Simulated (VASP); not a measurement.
# 1T-HfTe2 monolayer and its bilayer

What are the lattice, gap and band positions of 1T-HfTe2 monolayer, and what does a second sheet change?

Main program and level: VASP 6.6.1; r2SCAN with rVV10; plane waves and PAW (Hf, Te).

## Step 1: The starting structure

The cell holds 3 atoms: 1 Hf and 2 Te. Its edges and angles: a = 3.960 Å, b = 3.960 Å, c = 22.000 Å, α = 90.0°, β = 90.0°, γ = 120.0°. Vacuum lies along c.

## Step 2: Relaxing the monolayer

The sheet's cell relaxes in its plane with the atoms, while the vacuum is kept.

INCAR reads:

```
SYSTEM = HfTe2
PREC = Normal
ENCUT = 350
EDIFF = 1E-06
NELM = 120
ISMEAR = 0
SIGMA = 0.03
LREAL = .FALSE.
ALGO = Normal
METAGGA = R2SCAN
LUSE_VDW = .TRUE.
IVDW_NL = 2
BPARAM = 11.95
CPARAM = 0.0093
LASPH = .TRUE.
NBANDS = 14
LORBIT = 11
LWAVE = .FALSE.
LCHARG = .FALSE.
KPAR = 4
IBRION = 2
NSW = 50
ISIF = 3
EDIFFG = -0.015
POTIM = 0.4
IDIPOL = 3
LDIPOL = .TRUE.
DIPOL = 0.5 0.5 0.5
LATTICE_CONSTRAINTS = .TRUE. .TRUE. .FALSE.
```

POSCAR reads:

```
HfTe2
1.0
    3.9600000000      0.0000000000      0.0000000000
   -1.9800000000      3.4294605990      0.0000000000
    0.0000000000      0.0000000000     22.0000000000
Hf Te
1 2
Direct
    0.0000000000      0.0000000000      0.5000000000
    0.3333333333      0.6666666667      0.4181818182
    0.6666666667      0.3333333333      0.5818181818
```

KPOINTS reads:

```
Automatic mesh
0
Gamma
9 9 1
0 0 0
```

Potentials, in the order of the species: Hf and Te (PBE family, release 64).

On the command line:

```sh
$ mpirun -np 4 vasp_std
```

Log:

```text
[banner, memory and clock lines left out]
running    4 mpi-ranks, on    1 nodes
 distrk:  each k-point on    1 cores,    4 groups
 distr:  one band on    1 cores,    1 groups

 POSCAR found type information on POSCAR HfTe
 POSCAR found :  2 types and       3 ions
|                                                                             |
|               ----> ADVICE to this user running VASP <----                  |
|                                                                             |
|     You have switched on vdW-DFT.                                           |
|     This routine was written and supplied by Jiri Klimes. We recommend      |
|     that you carefully read and cite the following publications:            |
|       J. Klimes, D.R. Bowler, A. Michelides                                 |
|          J. Phys.: Cond Matt. 22 022201 (2010)                              |
|       J. Klimes, D.R. Bowler, A. Michelides                                 |
|          Phys. Rev. B. 83, 195131 (2011)                                    |
|     and references therein.                                                 |
|                                                                             |

|                                                                             |
|               ----> ADVICE to this user running VASP <----                  |
|                                                                             |
|     You enforced a specific xc type in the INCAR file but a different       |
|     [... a line on the potential file left out ...]
|     I HOPE YOU KNOW WHAT YOU ARE DOING!                                     |
|                                                                             |

 LDA part: xc-table for (None), standard interpolation
 POSCAR, INCAR and KPOINTS ok, starting setup
 FFT: planning ... GRIDC
 FFT: planning ... GRID_SOFT
 FFT: planning ... GRID
 WAVECAR not read
 entering main loop
       N       E                     dE             d eps       ncg     rms          rms(c)
Total rVV10 correction in eV:      0.6526778    27.5543023
Total rVV10 correction in eV:      0.6526778    27.5543023
Total rVV10 correction in eV:      0.6526778    27.5543023
Total rVV10 correction in eV:      0.6526778    27.5543023
DAV:   1    -0.813378530210E+01   -0.81338E+01   -0.37249E+03   336   0.573E+02
DAV:   2    -0.917856752412E+02   -0.83652E+02   -0.77806E+02   580   0.116E+02
DAV:   3    -0.998805041696E+02   -0.80948E+01   -0.79836E+01   482   0.416E+01
DAV:   4    -0.100099311355E+03   -0.21881E+00   -0.21746E+00   474   0.817E+00
DAV:   5    -0.100106192181E+03   -0.68808E-02   -0.68762E-02   506   0.154E+00    0.985E+00
Total rVV10 correction in eV:      0.6553342    27.5547384
Total rVV10 correction in eV:      0.6553342    27.5547384
Total rVV10 correction in eV:      0.6553342    27.5547384
Total rVV10 correction in eV:      0.6553342    27.5547384
DAV:   6    -0.981063282653E+02    0.19999E+01   -0.18102E+00   448   0.797E+00    0.796E+00
Total rVV10 correction in eV:      0.6509470    27.5555812
Total rVV10 correction in eV:      0.6509470    27.5555812
Total rVV10 correction in eV:      0.6509470    27.5555812
Total rVV10 correction in eV:      0.6509470    27.5555812
DAV:   7    -0.981360647820E+02   -0.29737E-01   -0.41999E-01   432   0.373E+00    0.275E+00
Total rVV10 correction in eV:      0.6509439    27.5564450
Total rVV10 correction in eV:      0.6509439    27.5564450
Total rVV10 correction in eV:      0.6509439    27.5564450
Total rVV10 correction in eV:      0.6509439    27.5564450
DAV:   8    -0.981371654968E+02   -0.11007E-02   -0.85536E-02   444   0.161E+00    0.866E-01
Total rVV10 correction in eV:      0.6524273    27.5567886
Total rVV10 correction in eV:      0.6524273    27.5567886
Total rVV10 correction in eV:      0.6524273    27.5567886
Total rVV10 correction in eV:      0.6524273    27.5567886
DAV:   9    -0.981394642259E+02   -0.22987E-02   -0.85375E-03   436   0.553E-01    0.332E-01
Total rVV10 correction in eV:      0.6531948    27.5567282
Total rVV10 correction in eV:      0.6531948    27.5567282
Total rVV10 correction in eV:      0.6531948    27.5567282
Total rVV10 correction in eV:      0.6531948    27.5567282
DAV:  10    -0.981397414665E+02   -0.27724E-03   -0.99889E-04   500   0.196E-01    0.272E-01
Total rVV10 correction in eV:      0.6548661    27.5564200
Total rVV10 correction in eV:      0.6548661    27.5564200
Total rVV10 correction in eV:      0.6548661    27.5564200
Total rVV10 correction in eV:      0.6548661    27.5564200
DAV:  11    -0.981409310279E+02   -0.11896E-02   -0.12064E-03   372   0.204E-01    0.673E-02
Total rVV10 correction in eV:      0.6553061    27.5562597
Total rVV10 correction in eV:      0.6553061    27.5562597
Total rVV10 correction in eV:      0.6553061    27.5562597
Total rVV10 correction in eV:      0.6553061    27.5562597
DAV:  12    -0.981411919387E+02   -0.26091E-03   -0.63392E-05   478   0.482E-02    0.474E-02
Total rVV10 correction in eV:      0.6565971    27.5554125
Total rVV10 correction in eV:      0.6565971    27.5554125
Total rVV10 correction in eV:      0.6565971    27.5554125
Total rVV10 correction in eV:      0.6565971    27.5554125
DAV:  13    -0.981424235414E+02   -0.12316E-02   -0.56059E-04   378   0.136E-01    0.823E-02
Total rVV10 correction in eV:      0.6571148    27.5550720
Total rVV10 correction in eV:      0.6571148    27.5550720
Total rVV10 correction in eV:      0.6571148    27.5550720
Total rVV10 correction in eV:      0.6571148    27.5550720
DAV:  14    -0.981427289100E+02   -0.30537E-03   -0.12803E-04   408   0.721E-02    0.554E-02
Total rVV10 correction in eV:      0.6573979    27.5547251
Total rVV10 correction in eV:      0.6573979    27.5547251
Total rVV10 correction in eV:      0.6573979    27.5547251
Total rVV10 correction in eV:      0.6573979    27.5547251
DAV:  15    -0.981428860207E+02   -0.15711E-03   -0.99812E-05   336   0.585E-02    0.331E-02
Total rVV10 correction in eV:      0.6576295    27.5544793
Total rVV10 correction in eV:      0.6576295    27.5544793
Total rVV10 correction in eV:      0.6576295    27.5544793
Total rVV10 correction in eV:      0.6576295    27.5544793
DAV:  16    -0.981430303915E+02   -0.14437E-03   -0.40349E-05   360   0.453E-02    0.223E-02
Total rVV10 correction in eV:      0.6577286    27.5543666
Total rVV10 correction in eV:      0.6577286    27.5543666
Total rVV10 correction in eV:      0.6577286    27.5543666
Total rVV10 correction in eV:      0.6577286    27.5543666
DAV:  17    -0.981431194090E+02   -0.89018E-04   -0.24441E-05   384   0.247E-02    0.147E-02
Total rVV10 correction in eV:      0.6577472    27.5543142
[...]
Total rVV10 correction in eV:      0.6511695    27.5547318
Total rVV10 correction in eV:      0.6511695    27.5547318
DAV:   3    -0.981651661290E+02    0.24387E-02   -0.65320E-03   378   0.473E-01    0.368E-01
Total rVV10 correction in eV:      0.6498050    27.5545747
Total rVV10 correction in eV:      0.6498050    27.5545747
Total rVV10 correction in eV:      0.6498050    27.5545747
Total rVV10 correction in eV:      0.6498050    27.5545747
DAV:   4    -0.981641512023E+02    0.10149E-02   -0.28779E-03   396   0.282E-01    0.111E-01
Total rVV10 correction in eV:      0.6498320    27.5545830
Total rVV10 correction in eV:      0.6498320    27.5545830
Total rVV10 correction in eV:      0.6498320    27.5545830
Total rVV10 correction in eV:      0.6498320    27.5545830
DAV:   5    -0.981641691532E+02   -0.17951E-04   -0.11973E-04   436   0.723E-02    0.785E-02
Total rVV10 correction in eV:      0.6496127    27.5545113
Total rVV10 correction in eV:      0.6496127    27.5545113
Total rVV10 correction in eV:      0.6496127    27.5545113
Total rVV10 correction in eV:      0.6496127    27.5545113
DAV:   6    -0.981641977601E+02   -0.28607E-04   -0.70610E-05   416   0.510E-02    0.144E-02
Total rVV10 correction in eV:      0.6495793    27.5544846
Total rVV10 correction in eV:      0.6495793    27.5544846
Total rVV10 correction in eV:      0.6495793    27.5544846
Total rVV10 correction in eV:      0.6495793    27.5544846
DAV:   7    -0.981642047641E+02   -0.70041E-05   -0.52150E-06   496   0.150E-02    0.915E-03
Total rVV10 correction in eV:      0.6496010    27.5544379
Total rVV10 correction in eV:      0.6496010    27.5544379
Total rVV10 correction in eV:      0.6496010    27.5544379
Total rVV10 correction in eV:      0.6496010    27.5544379
DAV:   8    -0.981642138818E+02   -0.91177E-05   -0.13060E-06   322   0.839E-03    0.213E-03
Total rVV10 correction in eV:      0.6496144    27.5544273
Total rVV10 correction in eV:      0.6496144    27.5544273
Total rVV10 correction in eV:      0.6496144    27.5544273
Total rVV10 correction in eV:      0.6496144    27.5544273
DAV:   9    -0.981642179174E+02   -0.40356E-05   -0.30480E-07   306   0.458E-03    0.145E-03
Total rVV10 correction in eV:      0.6496311    27.5543895
Total rVV10 correction in eV:      0.6496311    27.5543895
Total rVV10 correction in eV:      0.6496311    27.5543895
Total rVV10 correction in eV:      0.6496311    27.5543895
DAV:  10    -0.981642292900E+02   -0.11373E-04   -0.77946E-07   338   0.571E-03    0.770E-04
Total rVV10 correction in eV:      0.6496551    27.5543374
Total rVV10 correction in eV:      0.6496551    27.5543374
Total rVV10 correction in eV:      0.6496551    27.5543374
Total rVV10 correction in eV:      0.6496551    27.5543374
DAV:  11    -0.981642433497E+02   -0.14060E-04   -0.19261E-06   360   0.725E-03    0.206E-03
Total rVV10 correction in eV:      0.6496606    27.5543220
Total rVV10 correction in eV:      0.6496606    27.5543220
Total rVV10 correction in eV:      0.6496606    27.5543220
Total rVV10 correction in eV:      0.6496606    27.5543220
DAV:  12    -0.981642470326E+02   -0.36829E-05   -0.36971E-07   386   0.362E-03    0.712E-04
Total rVV10 correction in eV:      0.6496631    27.5543146
Total rVV10 correction in eV:      0.6496631    27.5543146
Total rVV10 correction in eV:      0.6496631    27.5543146
Total rVV10 correction in eV:      0.6496631    27.5543146
DAV:  13    -0.981642484713E+02   -0.14386E-05   -0.16157E-07   320   0.278E-03    0.380E-04
Total rVV10 correction in eV:      0.6496625    27.5543108
Total rVV10 correction in eV:      0.6496625    27.5543108
Total rVV10 correction in eV:      0.6496625    27.5543108
Total rVV10 correction in eV:      0.6496625    27.5543108
DAV:  14    -0.981642491116E+02   -0.64035E-06   -0.93241E-08   342   0.227E-03
Total rVV10 correction in eV:      0.6496618    27.5543056
Total rVV10 correction in eV:      0.6496618    27.5543056
Total rVV10 correction in eV:      0.6496618    27.5543056
Total rVV10 correction in eV:      0.6496618    27.5543056
Total rVV10 correction in eV:      0.6496623    27.5543075
Total rVV10 correction in eV:      0.6496623    27.5543075
Total rVV10 correction in eV:      0.6496623    27.5543075
Total rVV10 correction in eV:      0.6496623    27.5543075
   2 F= -.98164249E+02 E0= -.98163678E+02  d E =-.210514E-01
[...]
3 F= -.98164389E+02 E0= -.98163818E+02  d E =-.211917E-01
[...]
4 F= -.98169419E+02 E0= -.98168848E+02  d E =-.502966E-02
 trial-energy change:   -0.005030  1 .order   -0.005038   -0.005892   -0.004184
 step:   3.3988(harm=  3.3988)  dis= 0.03506  next Energy=   -98.174552 (dE=-0.102E-01)
 bond charge predicted
       N       E                     dE             d eps       ncg     rms          rms(c)
Total rVV10 correction in eV:      0.6528638    27.5543097
Total rVV10 correction in eV:      0.6528638    27.5543097
Total rVV10 correction in eV:      0.6528638    27.5543097
Total rVV10 correction in eV:      0.6528638    27.5543097
DAV:   1    -0.981724312323E+02   -0.30125E-02   -0.72759E-01   354   0.454E+00    0.433E-01
Total rVV10 correction in eV:      0.6543620    27.5543590
Total rVV10 correction in eV:      0.6543620    27.5543590
Total rVV10 correction in eV:      0.6543620    27.5543590
Total rVV10 correction in eV:      0.6543620    27.5543590
DAV:   2    -0.981761051756E+02   -0.36739E-02   -0.30225E-02   414   0.102E+00    0.270E-01
Total rVV10 correction in eV:      0.6548406    27.5543697
Total rVV10 correction in eV:      0.6548406    27.5543697
Total rVV10 correction in eV:      0.6548406    27.5543697
Total rVV10 correction in eV:      0.6548406    27.5543697
DAV:   3    -0.981752550837E+02    0.85009E-03   -0.17630E-03   392   0.258E-01    0.191E-01
Total rVV10 correction in eV:      0.6554302    27.5543675
Total rVV10 correction in eV:      0.6554302    27.5543675
Total rVV10 correction in eV:      0.6554302    27.5543675
Total rVV10 correction in eV:      0.6554302    27.5543675
DAV:   4    -0.981747780659E+02    0.47702E-03   -0.60277E-04   414   0.131E-01    0.685E-02
Total rVV10 correction in eV:      0.6557497    27.5543788
Total rVV10 correction in eV:      0.6557497    27.5543788
Total rVV10 correction in eV:      0.6557497    27.5543788
Total rVV10 correction in eV:      0.6557497    27.5543788
DAV:   5    -0.981746781784E+02    0.99888E-04   -0.20986E-04   456   0.784E-02    0.640E-02
Total rVV10 correction in eV:      0.6557856    27.5543912
Total rVV10 correction in eV:      0.6557856    27.5543912
Total rVV10 correction in eV:      0.6557856    27.5543912
Total rVV10 correction in eV:      0.6557856    27.5543912
DAV:   6    -0.981746820244E+02   -0.38460E-05   -0.14483E-05   466   0.248E-02    0.355E-02
Total rVV10 correction in eV:      0.6559722    27.5544165
Total rVV10 correction in eV:      0.6559722    27.5544165
Total rVV10 correction in eV:      0.6559722    27.5544165
Total rVV10 correction in eV:      0.6559722    27.5544165
DAV:   7    -0.981746718737E+02    0.10151E-04   -0.63201E-05   348   0.443E-02    0.154E-02
Total rVV10 correction in eV:      0.6559659    27.5544125
Total rVV10 correction in eV:      0.6559659    27.5544125
Total rVV10 correction in eV:      0.6559659    27.5544125
Total rVV10 correction in eV:      0.6559659    27.5544125
DAV:   8    -0.981746723429E+02   -0.46919E-06   -0.30423E-06   360   0.130E-02
Total rVV10 correction in eV:      0.6559311    27.5543068
Total rVV10 correction in eV:      0.6559311    27.5543068
Total rVV10 correction in eV:      0.6559311    27.5543068
Total rVV10 correction in eV:      0.6559311    27.5543068
Total rVV10 correction in eV:      0.6559599    27.5543977
Total rVV10 correction in eV:      0.6559599    27.5543977
Total rVV10 correction in eV:      0.6559599    27.5543977
Total rVV10 correction in eV:      0.6559599    27.5543977
   5 F= -.98174672E+02 E0= -.98174101E+02  d E =-.102829E-01
 curvature:  -1.93 expect dE=-0.626E-04 dE for cont linesearch -0.615E-05
 trial: gam=-0.04064 g(F)=  0.553E-06 g(S)=  0.319E-04 ort = 0.147E-03 (trialstep = 0.147E+01)
 search vector abs. value=  0.317E-04
 reached required accuracy - stopping structural energy minimisation
```

Elapsed: 3.2 min, on 4 MPI ranks of Intel Xeon 6975P-C (Granite Rapids), shared host; peak memory 1.4 GiB; 12 min of CPU time.

The logs omit lines about the potential files and the build; timing stands in the text.

(Continued in part 2 of 8.)

[Lines on the potential files, build, host, timing and source positions are cut from VASP's logs without a mark.]

[Logs are printed without paths, hosts, clocks, repeated set-up lines and the standing remarks that a program may print on its own settings, such as how far it seeks lower states.]

[Hosts, paths, dates, database ids (printed as entryN), source tags and the programs' standing remarks are cut or masked in the printed files.]

[Runs that stopped without an error message from VASP are left out.]

[In band tables of VASP the shares of atoms and orbitals are scaled to a sum of 1 inside the atoms' spheres.]
